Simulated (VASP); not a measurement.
These are PBE GGA, VASP's PBE PAW potentials (set 64) (plane waves; VASP) values and carry that method's errors.

VASP input:

INCAR:
```
SYSTEM = WSe2
PREC = Accurate
ENCUT = 300
EDIFF = 1E-6
NELM = 100
ALGO = Normal
LREAL = .FALSE.
LASPH = .TRUE.
ISMEAR = -1
SIGMA = 0.02
GGA = PE
LMAXMIX = 6
LWAVE = .FALSE.
LCHARG = .FALSE.
ISIF = 3
IBRION = 2
NSW = 50
EDIFFG = -0.01
```

### KPOINTS
```
Automatic mesh
0
Gamma
5 5 1
0 0 0
```

### POSCAR
```
WSe2
1.0
  1.6398360000  -2.8402790000   0.0000000000
  1.6398360000   2.8402790000   0.0000000000
  0.0000000000   0.0000000000  12.9587040000
W Se
2 4
Direct
  0.3333330000   0.6666670000   0.2500000000
  0.6666670000   0.3333330000   0.7500000000
  0.3333330000   0.6666670000   0.8790000000
  0.6666670000   0.3333330000   0.3790000000
  0.6666670000   0.3333330000   0.1210000000
  0.3333330000   0.6666670000   0.6210000000
```

POTCAR, in this order: W_sv Se (PBE.64 set). Program: vasp_std.

At this cut-off the stress carries a Pulay error, which pulls relaxed volumes low. Energy and stress use the plane-wave basis of the starting cell.

### Question
Predict the energy per atom (σ→0), volume per atom.

### Answer

```
Item                           Result
---------------------  --------------
energy per atom (σ→0)  -7.200 eV/atom
volume per atom         22.72 Å³/atom
```

OSZICAR:
```
...
  26 F= -.43200763E+02 E0= -.43200763E+02  d E =-.219547E-04
       N       E                     dE             d eps       ncg     rms          rms(c)
DAV:   1    -0.432008395496E+02   -0.76437E-04   -0.45272E-03   331   0.357E-01    0.417E-02
DAV:   2    -0.432008120600E+02    0.27490E-04   -0.34837E-04   339   0.110E-01    0.224E-02
DAV:   3    -0.432008073973E+02    0.46627E-05   -0.17139E-05   313   0.199E-02    0.178E-02
DAV:   4    -0.432008057120E+02    0.16853E-05   -0.40308E-06   277   0.102E-02    0.134E-02
DAV:   5    -0.432008049500E+02    0.76199E-06   -0.13180E-06   176   0.752E-03
  27 F= -.43200805E+02 E0= -.43200805E+02  d E =-.641335E-04
```

The structure is a typed WSe2 crystal (P6_3/mmc). This run relaxes it. Plain PBE lacks the dispersion forces that hold the layers together, so the layer spacing, and with it the volume, comes out too large and is only loosely fixed. Symmetry was kept, so distortions that lower it aren't found. The k-mesh is coarse (spacing up to 0.44 per Å in the relaxed cell, 2π included), so the numbers may not be converged in it. The run is one of a series of settings (EDIFFG = -0.01, IBRION = 2, ISIF = 3, NSW = 50 against the base run), some of them coarse on purpose.
